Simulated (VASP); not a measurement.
# The low-index faces of La, part 4 of 5

Aim: compare the low-index faces of La at one level of theory.

VASP 6.6.1; PBEsol; plane waves and PAW (La).

So far. Step 4 (Relaxing the slab, 8 atoms, face La(0001)): The run ended after 7 ionic steps, 0.034 eV below its first step, once the forces on the free atoms met EDIFFG = -0.03. Step 5 (Potential and states of the slab, 8 atoms, face …): The vacuum level lies 3.30 eV above the Fermi level at the upper face; both faces agree, as the slab has next to no dipole.

## 6. Relaxing the slab, 12 atoms, face La(10-10)

System of this step: La(10-10). The cell holds 12 atoms: 12 La. Its edges and angles: a = 3.661 Å, b = 5.955 Å, c = 31.910 Å, α = 90.0°, β = 90.0°, γ = 90.0°. It derives from La. 12 layers of hcp La, cut at this functional's lattice. Vacuum lies along c.

INCAR

```
SYSTEM = La
PREC = Normal
ENCUT = 320
EDIFF = 1E-05
NELM = 120
ISMEAR = 1
SIGMA = 0.15
LREAL = .FALSE.
ALGO = Fast
GGA = PS
NBANDS = 81
LASPH = .TRUE.
LORBIT = 11
LWAVE = .FALSE.
LCHARG = .FALSE.
KPAR = 4
IBRION = 2
NSW = 40
ISIF = 2
EDIFFG = -0.03
POTIM = 0.4
MAXMIX = 40
```

POSCAR

```
La
1.0
    3.6611282867      0.0000000000      0.0000000000
    0.0000000000      5.9545621869      0.0000000000
    0.0000000000      0.0000000000     31.9100272149
La
12
Direct
    0.0000000000      0.0000000000      0.2350358400
    0.5000000000      0.0000000000      0.3343974000
    0.5000000000      0.5000000000      0.2681563600
    0.0000000000      0.0000000000      0.4337589600
    0.0000000000      0.5000000000      0.3675179200
    0.5000000000      0.0000000000      0.5331205200
    0.5000000000      0.5000000000      0.4668794800
    0.0000000000      0.0000000000      0.6324820800
    0.0000000000      0.5000000000      0.5662410400
    0.5000000000      0.0000000000      0.7318436400
    0.5000000000      0.5000000000      0.6656026000
    0.0000000000      0.5000000000      0.7649641600
```

KPOINTS

```
Automatic mesh
0
Gamma
8 5 1
0 0 0
```

The projector-augmented-wave data sets are La (PBE family, release 64).

Run with:

```
> mpirun -np 4 vasp_std
```

The log of the run:

```text
[banner, memory and clock lines left out]
running    4 mpi-ranks, on    1 nodes
 distrk:  each k-point on    1 cores,    4 groups
 distr:  one band on    1 cores,    1 groups

 POSCAR found type information on POSCAR La
 POSCAR found :  1 types and      12 ions
 [... a notice as in an earlier step ...]

 LDA part: xc-table for (Slater+PW92), standard interpolation
 POSCAR, INCAR and KPOINTS ok, starting setup
 FFT: planning ... GRIDC
 FFT: planning ... GRID_SOFT
 FFT: planning ... GRID
 WAVECAR not read
 entering main loop
       N       E                     dE             d eps       ncg     rms          rms(c)
DAV:   1     0.191407662600E+04    0.19141E+04   -0.34517E+04  2550   0.140E+03
DAV:   2     0.649520920752E+03   -0.12646E+04   -0.12333E+04  3294   0.433E+02
DAV:   3     0.629845234693E+02   -0.58654E+03   -0.58006E+03  3838   0.315E+02
DAV:   4    -0.453268629540E+02   -0.10831E+03   -0.10519E+03  4366   0.134E+02
DAV:   5    -0.629343254558E+02   -0.17607E+02   -0.16976E+02  4820   0.638E+01    0.113E+01
RMM:   6    -0.730398694311E+02   -0.10106E+02   -0.99309E+01  3542   0.714E+01    0.121E+01
RMM:   7    -0.586588863693E+02    0.14381E+02   -0.47070E+01  3352   0.335E+01    0.681E+00
RMM:   8    -0.578365861798E+02    0.82230E+00   -0.24683E+01  3935   0.161E+01    0.442E+00
RMM:   9    -0.588483853216E+02   -0.10118E+01   -0.20511E+01  3960   0.101E+01    0.210E+00
RMM:  10    -0.600120833799E+02   -0.11637E+01   -0.11478E+01  4009   0.740E+00    0.176E+00
RMM:  11    -0.600422406789E+02   -0.30157E-01   -0.62604E+00  3954   0.572E+00    0.100E+00
RMM:  12    -0.603738237999E+02   -0.33158E+00   -0.38625E+00  3984   0.378E+00    0.869E-01
RMM:  13    -0.604926804288E+02   -0.11886E+00   -0.17926E+00  4002   0.294E+00    0.640E-01
RMM:  14    -0.606458292752E+02   -0.15315E+00   -0.14240E+00  4090   0.205E+00    0.417E-01
RMM:  15    -0.607421345951E+02   -0.96305E-01   -0.96153E-01  4099   0.184E+00    0.129E-01
RMM:  16    -0.608179844250E+02   -0.75850E-01   -0.76959E-01  4328   0.136E+00    0.184E-01
RMM:  17    -0.608779568853E+02   -0.59972E-01   -0.59322E-01  4468   0.109E+00    0.265E-01
RMM:  18    -0.609322710664E+02   -0.54314E-01   -0.53150E-01  4482   0.963E-01    0.280E-01
RMM:  19    -0.609750749267E+02   -0.42804E-01   -0.42511E-01  4484   0.842E-01    0.329E-01
RMM:  20    -0.610177675786E+02   -0.42693E-01   -0.41326E-01  4284   0.775E-01    0.475E-01
RMM:  21    -0.610653673905E+02   -0.47600E-01   -0.39299E-01  3908   0.850E-01    0.750E-01
RMM:  22    -0.610877360972E+02   -0.22369E-01   -0.30217E-01  3985   0.825E-01    0.453E-01
RMM:  23    -0.610985961994E+02   -0.10860E-01   -0.30365E-01  4280   0.108E+00    0.871E-02
RMM:  24    -0.611186194939E+02   -0.20023E-01   -0.19749E-01  4132   0.641E-01    0.447E-02
RMM:  25    -0.611371949192E+02   -0.18575E-01   -0.18714E-01  4082   0.540E-01    0.728E-02
RMM:  26    -0.611516316325E+02   -0.14437E-01   -0.14537E-01  3929   0.475E-01    0.111E-01
RMM:  27    -0.611658600097E+02   -0.14228E-01   -0.14063E-01  3748   0.489E-01    0.500E-02
RMM:  28    -0.611772334439E+02   -0.11373E-01   -0.11427E-01  3549   0.426E-01    0.489E-02
RMM:  29    -0.611878556718E+02   -0.10622E-01   -0.10721E-01  3248   0.400E-01    0.388E-02
RMM:  30    -0.611965716658E+02   -0.87160E-02   -0.88043E-02  2719   0.353E-01    0.531E-02
[...]
RMM:  54    -0.612627613250E+02   -0.57744E-03   -0.60219E-03  2324   0.117E-01    0.127E-01
RMM:  55    -0.612632435684E+02   -0.48224E-03   -0.54236E-03  2333   0.116E-01    0.123E-01
RMM:  56    -0.612637627585E+02   -0.51919E-03   -0.49329E-03  2379   0.115E-01    0.109E-01
RMM:  57    -0.612642935395E+02   -0.53078E-03   -0.45379E-03  2382   0.117E-01    0.130E-01
RMM:  58    -0.612646746196E+02   -0.38108E-03   -0.40560E-03  2329   0.913E-02    0.140E-01
RMM:  59    -0.612650536454E+02   -0.37903E-03   -0.37258E-03  2297   0.847E-02    0.149E-01
RMM:  60    -0.612653813149E+02   -0.32767E-03   -0.33643E-03  2294   0.762E-02    0.161E-01
RMM:  61    -0.612656347438E+02   -0.25343E-03   -0.30193E-03  2277   0.753E-02    0.156E-01
RMM:  62    -0.612657594235E+02   -0.12468E-03   -0.27002E-03  2272   0.744E-02    0.135E-01
RMM:  63    -0.612658787770E+02   -0.11935E-03   -0.24804E-03  2319   0.791E-02    0.115E-01
RMM:  64    -0.612660027060E+02   -0.12393E-03   -0.22053E-03  2379   0.824E-02    0.104E-01
RMM:  65    -0.612661501625E+02   -0.14746E-03   -0.19894E-03  2287   0.786E-02    0.961E-02
WARNING in EDDRMM: call to ZHEGV failed, returncode =   6  3     59
RMM:  66    -0.612663630038E+02   -0.21284E-03   -0.17586E-03  2240   0.773E-02    0.111E-01
RMM:  67    -0.612665214149E+02   -0.15841E-03   -0.16395E-03  2205   0.698E-02    0.116E-01
RMM:  68    -0.612666656189E+02   -0.14420E-03   -0.14468E-03  2232   0.734E-02    0.118E-01
RMM:  69    -0.612667894729E+02   -0.12385E-03   -0.13852E-03  2166   0.679E-02    0.117E-01
RMM:  70    -0.612668919351E+02   -0.10246E-03   -0.11953E-03  2182   0.722E-02    0.113E-01
RMM:  71    -0.612670165895E+02   -0.12465E-03   -0.11375E-03  2171   0.701E-02    0.134E-01
RMM:  72    -0.612670647297E+02   -0.48140E-04   -0.98739E-04  2157   0.719E-02    0.120E-01
RMM:  73    -0.612671078348E+02   -0.43105E-04   -0.94309E-04  2190   0.705E-02    0.114E-01
RMM:  74    -0.612671167950E+02   -0.89602E-05   -0.83507E-04  2231   0.766E-02    0.101E-01
RMM:  75    -0.612671480068E+02   -0.31212E-04   -0.78708E-04  2234   0.783E-02    0.960E-02
RMM:  76    -0.612671918390E+02   -0.43832E-04   -0.68514E-04  2188   0.795E-02    0.889E-02
RMM:  77    -0.612672420436E+02   -0.50205E-04   -0.64158E-04  2095   0.745E-02    0.875E-02
RMM:  78    -0.612672904964E+02   -0.48453E-04   -0.55900E-04  2081   0.771E-02    0.868E-02
RMM:  79    -0.612673388912E+02   -0.48395E-04   -0.53066E-04  2059   0.712E-02    0.863E-02
RMM:  80    -0.612673808760E+02   -0.41985E-04   -0.45983E-04  2053   0.703E-02    0.874E-02
RMM:  81    -0.612674254004E+02   -0.44524E-04   -0.43150E-04  2027   0.656E-02    0.854E-02
RMM:  82    -0.612674094510E+02    0.15949E-04   -0.42054E-04  2087   0.660E-02    0.726E-02
RMM:  83    -0.612674120303E+02   -0.25793E-05   -0.39332E-04  2159   0.730E-02    0.630E-02
RMM:  84    -0.612674117722E+02    0.25816E-06   -0.39843E-04  2253   0.721E-02    0.518E-02
RMM:  85    -0.612674220302E+02   -0.10258E-04   -0.38546E-04  2259   0.760E-02    0.370E-02
RMM:  86    -0.612674546257E+02   -0.32596E-04   -0.34025E-04  2122   0.759E-02    0.287E-02
RMM:  87    -0.612674795115E+02   -0.24886E-04   -0.31669E-04  2109   0.703E-02    0.173E-02
RMM:  88    -0.612675057188E+02   -0.26207E-04   -0.26474E-04  2037   0.714E-02    0.138E-02
RMM:  89    -0.612675266567E+02   -0.20938E-04   -0.23627E-04  1997   0.608E-02    0.739E-03
RMM:  90    -0.612675451342E+02   -0.18478E-04   -0.20766E-04  1983   0.657E-02    0.442E-03
RMM:  91    -0.612675637300E+02   -0.18596E-04   -0.21924E-04  2080   0.629E-02    0.954E-03
RMM:  92    -0.612675803804E+02   -0.16650E-04   -0.17531E-04  1968   0.688E-02    0.886E-03
WARNING in EDDRMM: call to ZHEGV failed, returncode =   6  3     60
RMM:  93    -0.612675948836E+02   -0.14503E-04   -0.15479E-04  1874   0.566E-02    0.782E-03
RMM:  94    -0.612676078193E+02   -0.12936E-04   -0.13549E-04  1885   0.569E-02    0.683E-03
RMM:  95    -0.612676196802E+02   -0.11861E-04   -0.12151E-04  1836   0.469E-02    0.601E-03
RMM:  96    -0.612676288484E+02   -0.91682E-05   -0.94921E-05  1817   0.461E-02
   1 F= -.61267629E+02 E0= -.61261217E+02  d E =-.612676E+02
 curvature:   0.00 expect dE= 0.000E+00 dE for cont linesearch  0.000E+00
 trial: gam= 0.00000 g(F)=  0.440E-02 g(S)=  0.000E+00 ort = 0.000E+00 (trialstep = 0.100E+01)
 search vector abs. value=  0.440E-02
 bond charge predicted
       N       E                     dE             d eps       ncg     rms          rms(c)
DAV:   1    -0.612685132150E+02   -0.89353E-03   -0.37315E-01  3308   0.196E+00    0.177E-01
RMM:   2    -0.612708854225E+02   -0.23722E-02   -0.29525E-02  3382   0.120E+00    0.837E-02
RMM:   3    -0.612733155724E+02   -0.24301E-02   -0.11966E-02  3735   0.398E-01    0.189E-01
RMM:   4    -0.612726391848E+02    0.67639E-03   -0.23984E-03  3698   0.163E-01    0.916E-02
RMM:   5    -0.612720453941E+02    0.59379E-03   -0.96410E-04  3702   0.122E-01    0.686E-02
RMM:   6    -0.612725906093E+02   -0.54522E-03   -0.87992E-04  3690   0.103E-01    0.930E-02
RMM:   7    -0.612723131050E+02    0.27750E-03   -0.51991E-04  3591   0.834E-02    0.133E-01
RMM:   8    -0.612717749355E+02    0.53817E-03   -0.48739E-04  3245   0.923E-02    0.166E-01
RMM:   9    -0.612716909664E+02    0.83969E-04   -0.43829E-04  2852   0.672E-02    0.156E-01
RMM:  10    -0.612716998654E+02   -0.88990E-05   -0.35556E-04  2733   0.665E-02    0.133E-01
RMM:  11    -0.612717720408E+02   -0.72175E-04   -0.89757E-05  2281   0.571E-02    0.118E-01
RMM:  12    -0.612717986456E+02   -0.26605E-04   -0.80545E-05  2029   0.512E-02    0.109E-01
RMM:  13    -0.612718035759E+02   -0.49302E-05   -0.57462E-05  1966   0.494E-02
   2 F= -.61271804E+02 E0= -.61265453E+02  d E =-.417473E-02
[...]
3 F= -.61281751E+02 E0= -.61275122E+02  d E =-.141219E-01
[...]
4 F= -.61288640E+02 E0= -.61281534E+02  d E =-.210113E-01
[...]
5 F= -.61288692E+02 E0= -.61281678E+02  d E =-.210628E-01
[...]
6 F= -.61288775E+02 E0= -.61281736E+02  d E =-.211459E-01
[...]
7 F= -.61288743E+02 E0= -.61281718E+02  d E =-.211143E-01
 curvature:  -0.80 expect dE=-0.190E-03 dE for cont linesearch -0.350E-04
 ZBRENT: accuracy reached
 trial: gam=-0.04582 g(F)=  0.239E-03 g(S)=  0.000E+00 ort = 0.440E-03 (trialstep = 0.259E+01)
 search vector abs. value=  0.207E-03
 bond charge predicted
       N       E                     dE             d eps       ncg     rms          rms(c)
DAV:   1    -0.612882756124E+02    0.46260E-03   -0.11191E-01  3290   0.110E+00    0.976E-02
RMM:   2    -0.612891325346E+02   -0.85692E-03   -0.94005E-03  3315   0.720E-01    0.101E-01
RMM:   3    -0.612892004401E+02   -0.67905E-04   -0.34205E-03  3499   0.226E-01    0.623E-02
RMM:   4    -0.612892133166E+02   -0.12877E-04   -0.62722E-04  3431   0.988E-02    0.420E-02
RMM:   5    -0.612892043260E+02    0.89906E-05   -0.18134E-04  3124   0.797E-02    0.390E-02
RMM:   6    -0.612891951576E+02    0.91684E-05   -0.10131E-04  2621   0.661E-02    0.341E-02
RMM:   7    -0.612891932115E+02    0.19461E-05   -0.14112E-04  2875   0.655E-02    0.367E-02
RMM:   8    -0.612891970325E+02   -0.38210E-05   -0.46848E-05  2035   0.570E-02
   8 F= -.61289197E+02 E0= -.61282114E+02  d E =-.453859E-03
 trial-energy change:   -0.000454  1 .order   -0.000492   -0.000566   -0.000418
 step:   9.8890(harm=  9.8890)  dis= 0.01499  next Energy=   -61.289823 (dE=-0.108E-02)
 reached required accuracy - stopping structural energy minimisation
```

Wall time 21 min (4 MPI ranks of Intel Xeon Platinum 8559C (Emerald Rapids), shared host); peak memory 1.9 GiB.

From OUTCAR (step 6):

```text
   k-points           NKPTS =     15   k-points in BZ     NKDIM =     15   number of bands    NBANDS=     81

   ENCUT  =  320.0 eV  23.52 Ry    4.85 a.u.   5.34  8.69 46.54*2*pi/ulx,y,z

   NELECT =     132.0000    total number of electrons

 E-fermi :   3.8513

 k-point     1 :       0.0000    0.0000    0.0000
  band No.  band energies     occupation
    ...
     59       2.6635      2.00000
     60       2.6867      2.00000
     61       2.7370      2.00000
     62       3.0514      2.00000
     63       3.5884      2.03266
     64       4.0411     -0.07043
     65       4.1543     -0.01497
     66       4.2752     -0.00048
     67       4.2996     -0.00020
     68       4.3243     -0.00008
    ...

  Total       -1.3718462     -2.5417960     -0.8517505      0.0000000      0.0000000      0.0000000
  in kB       -3.1595415     -5.8540889     -1.9616929      0.0000000      0.0000000      0.0000000
  external PRESSURE =      -3.6584411 kB  Pullay stress =       0.0000000 kB

 POSITION                                       TOTAL-FORCE (eV/Angst)
 -----------------------------------------------------------------------------------
      0.00000      0.00000      7.54691         0.000000      0.000000      0.026352
      1.83056      0.00000     10.62485         0.000000      0.000000      0.002802
      1.83056      2.97728      8.59094         0.000000      0.000000      0.024264
      0.00000      0.00000     13.85013         0.000000      0.000000     -0.003663
      0.00000      2.97728     11.68939         0.000000      0.000000     -0.007957
      1.83056      0.00000     17.02069         0.000000      0.000000      0.024852
      1.83056      2.97728     14.88934         0.000000      0.000000     -0.024852
      0.00000      0.00000     20.22064         0.000000      0.000000      0.007957
      0.00000      2.97728     18.05989         0.000000      0.000000      0.003663
      1.83056      0.00000     23.31909         0.000000      0.000000     -0.024264
      1.83056      2.97728     21.28518         0.000000      0.000000     -0.002802
      0.00000      2.97728     24.36312         0.000000      0.000000     -0.026352
 -----------------------------------------------------------------------------------
    total drift:                               -0.000000      0.000000     -0.000000

  FREE ENERGIE OF THE ION-ELECTRON SYSTEM (eV)
  ---------------------------------------------------
  free  energy   TOTEN  =       -61.2891970325 eV

  energy  without entropy=      -61.2679475094  energy(sigma->0) =      -61.28211386

[... 1 part as in an earlier step ...]

[... 15 further parts left out ...]
```

The run keeps the 8 symmetry operations of its start, so it cannot find a distortion of lower symmetry.

The steps of the relaxation:

| step | energy less that of the first step (eV) | largest force (eV/Å) |
| --- | --- | --- |
| 1 | 0.0000 | 0.1359 |
| 2 | -0.0042 | 0.1441 |
| 3 | -0.0141 | 0.0800 |
| 4 | -0.0210 | 0.0406 |
| 5 | -0.0211 | 0.0380 |
| 6 | -0.0211 | 0.0342 |
| 7 | -0.0211 | 0.0399 |
| 8 | -0.0216 | 0.0264 |

The atoms that moved most (Å):

| atom | dx | dy | dz | length |
| --- | --- | --- | --- | --- |
| La1 | 0.000 | 0.000 | 0.047 | 0.047 |
| La12 | 0.000 | 0.000 | -0.047 | 0.047 |
| La2 | 0.000 | 0.000 | -0.046 | 0.046 |
| La11 | 0.000 | 0.000 | 0.046 | 0.046 |
| La8 | 0.000 | 0.000 | 0.038 | 0.038 |
| La5 | 0.000 | 0.000 | -0.038 | 0.038 |
| La10 | 0.000 | 0.000 | -0.034 | 0.034 |
| La3 | 0.000 | 0.000 | 0.034 | 0.034 |

Final coordinates:

```xyz
12
Lattice="3.6611 0.0000 0.0000 0.0000 5.9546 0.0000 0.0000 0.0000 31.9100" Properties=species:S:1:pos:R:3
La    0.0000    0.0000    7.5469
La    1.8306    0.0000   10.6249
La    1.8306    2.9773    8.5909
La    0.0000    0.0000   13.8501
La    0.0000    2.9773   11.6894
La    1.8306    0.0000   17.0207
La    1.8306    2.9773   14.8893
La    0.0000    0.0000   20.2206
La    0.0000    2.9773   18.0599
La    1.8306    0.0000   23.3191
La    1.8306    2.9773   21.2852
La    0.0000    2.9773   24.3631
```

Numbers from this step:

* electronic cycles: 172
* electrons: 132
* free energy (TOTEN): -61.2892 eV
* energy at zero smearing: -61.2821 eV
* Fermi energy: 3.851 eV

The run ended after 8 ionic steps, 0.022 eV below its first step, once the forces on the free atoms met EDIFFG = -0.03.

(Part 4 of 5 ends here.)

[Lines on the potential files, build, host, timing and source positions are cut from VASP's logs without a mark.]

[Logs are printed without paths, hosts, clocks, repeated set-up lines and the standing remarks that a program may print on its own settings, such as how far it seeks lower states.]

[Hosts, paths, dates, database ids (printed as entryN), source tags and the programs' standing remarks are cut or masked in the printed files.]

[Runs that stopped without an error message from VASP are left out.]

[In band tables of VASP the shares of atoms and orbitals are scaled to a sum of 1 inside the atoms' spheres.]
